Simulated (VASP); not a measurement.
Input:

```
WSi2
1.0
   -1.61452     1.61452     3.93445
    1.61452    -1.61452     3.93445
    1.61452     1.61452    -3.93445
Si W
2 1
Direct
  0.66241   0.66241   0.00000
  0.33441   0.33441   0.00000
  0.00000   0.00000   0.00000
```

These are PBE GGA, VASP's PBE PAW potentials (set 64) (plane waves; VASP 6.6.1) values and carry that method's errors. Settings: 480 eV cut-off, 12×12×12 Γ-centred mesh, first-order Methfessel-Paxton smearing of 0.10 eV, potentials Si W_sv.

Unless said otherwise, spin-orbit coupling is left out, though it shifts the bands of the heavy elements here.

Problem. What does the run give for the energy per atom (σ→0), largest force, band gap (on the k-mesh) with the smallest direct gap where there is one?

Solution. 
| Item | Value |
|---|---|
| band gap (on the k-mesh) | none (metal, semimetal or under 0.01 eV) |
| energy per atom (σ→0) | -8.270 eV/atom |
| largest force | 0.335 eV/Å |

Total energies compare only between runs with the same potentials, cut-off and functional.

The compound is WSi2 in the MoSi2 type structure. This cell was strained or had an atom moved on purpose.
